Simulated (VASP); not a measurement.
Method: LDA (Ceperley-Alder, Perdew-Zunger), VASP's LDA PAW potentials (set 64) (plane waves; VASP 6.6.1).

VASP ran on this input.

**INCAR**
```
ALGO = Normal
EDIFF = 1E-8
ENCUT = 400
ISMEAR = 0
LASPH = .TRUE.
LCHARG = .FALSE.
LEPSILON = .TRUE.
LMAXMIX = 6
LREAL = .FALSE.
LWAVE = .FALSE.
NELM = 100
PREC = Accurate
SIGMA = 0.01
SYSTEM = HfS2
```

POSCAR:
```
HfS2
1
    3.5564987238     0.0000000000     0.0000000000
   -1.7782493618     3.0800182236     0.0000000000
    0.0000000000     0.0000000000     5.7040303187
Hf S
1 2
Direct
 -0.0000000000   0.0000000000  -0.0000000000
  0.6666670000   0.3333330000   0.7469422169
  0.3333330000   0.6666670000   0.2530577831
```

KPOINTS:
```
Regular mesh
0
gamma
7 7 4
```

POTCAR, in this order: Hf_pv S (LDA.64 set). Program: vasp_std.

Output

File OUTCAR:
```


 HEAD OF MICROSCOPIC STATIC DIELECTRIC TENSOR (INDEPENDENT PARTICLE, excluding Hartree and local field effects)
 ------------------------------------------------------
          14.918279     0.000000     0.000000
           0.000000    14.918279     0.000000
           0.000000     0.000000     9.498159
 ------------------------------------------------------

 MACROSCOPIC STATIC DIELECTRIC TENSOR (including local field effects in DFT)
 ------------------------------------------------------
          13.951445     0.000000    -0.000000
           0.000000    13.951445    -0.000000
          -0.000000     0.000000     6.666666
 ------------------------------------------------------

 PIEZOELECTRIC TENSOR (including local field effects)  for field in x, y, z        (e  Angst)
          XX          YY          ZZ          XY          YZ          ZX
  --------------------------------------------------------------------------------
  x     0.00000     0.00000     0.00000     0.00000     0.00000     0.00000
  y     0.00000     0.00000     0.00000     0.00000     0.00000     0.00000
  z     0.00000     0.00000     0.00000     0.00000     0.00000     0.00000

 PIEZOELECTRIC TENSOR (including local field effects)  for field in x, y, z        (C/m^2)
          XX          YY          ZZ          XY          YZ          ZX
  --------------------------------------------------------------------------------
  x     0.00000     0.00000     0.00000     0.00000     0.00000     0.00000
  y     0.00000     0.00000     0.00000     0.00000     0.00000     0.00000
  z     0.00000     0.00000     0.00000     0.00000     0.00000     0.00000

 BORN EFFECTIVE CHARGES (including local field effects) (in |e|, cummulative output)
 ---------------------------------------------------------------------------------
 ion    1
    1     7.52165     0.00000     0.00000
    2     0.00000     7.52165     0.00000
    3    -0.00000     0.00000     2.15709
 ion    2
    1    -3.76082    -0.00000    -0.00000
    2    -0.00000    -3.76082     0.00000
    3     0.00000     0.00000    -1.07855
 ion    3
    1    -3.76082    -0.00000    -0.00000
    2    -0.00000    -3.76082     0.00000
    3    -0.00000     0.00000    -1.07855
```
(Selected blocks of OUTCAR.)

### OUTCAR
```
 val. band max:        3.9678747856   @ k =   0.0000   0.0000   0.0000

 cond. band min:       4.6677726053   @ k =   0.4286   0.0000   0.5000


 Fermi energy:         4.0129968154

 k-point     1 :       0.0000    0.0000    0.0000
  band No.  band energies     occupation
      1     -26.6495      2.00000
      2     -26.5192      2.00000
      3     -26.5192      2.00000
      4      -9.5304      2.00000
      5      -7.5444      2.00000
      6      -1.3896      2.00000
      7       0.9541      2.00000
      8       0.9541      2.00000
      9       3.8321      2.00000
     10       3.8321      2.00000
     11       3.9679      2.00000
     12       5.6835      0.00000
     13       5.6835      0.00000
     14       6.2223      0.00000
     15       9.1891      0.00000

 k-point     2 :       0.1429    0.0000    0.0000
  band No.  band energies     occupation
      1     -26.6400      2.00000
      2     -26.5678      2.00000
      3     -26.5300      2.00000
      4      -9.2711      2.00000
      5      -7.5926      2.00000
      6      -1.0679      2.00000
      7       0.6960      2.00000
      8       1.0839      2.00000
      9       2.4342      2.00000
     10       3.2658      2.00000
     11       3.8703      2.00000
     12       5.6008      0.00000
     13       6.3379      0.00000
     14       6.6045      0.00000
     15       8.8303      0.00000

 k-point     3 :       0.2857    0.0000    0.0000
  band No.  band energies     occupation
      1     -26.6756      2.00000
      2     -26.6179      2.00000
      3     -26.5542      2.00000
      4      -8.6316      2.00000
      5      -7.6901      2.00000
      6      -0.3520      2.00000
      7       0.3139      2.00000
      8       0.7292      2.00000
      9       1.2838      2.00000
     10       2.6411      2.00000
     11       3.0044      2.00000
     12       5.1381      0.00000
     13       7.1705      0.00000
     14       7.3859      0.00000
     15       9.7565      0.00000
...
```

The dielectric response may not be converged in the k-mesh; for small gaps it tends to come out too large. Unless said otherwise, spin-orbit coupling is left out, though it shifts the bands of the heavy elements here.

The structure comes from a computed database's HfS2 entry (P-3m1); how it stands against other phases isn't given here. It was relaxed first, which changed the volume by -10 %.
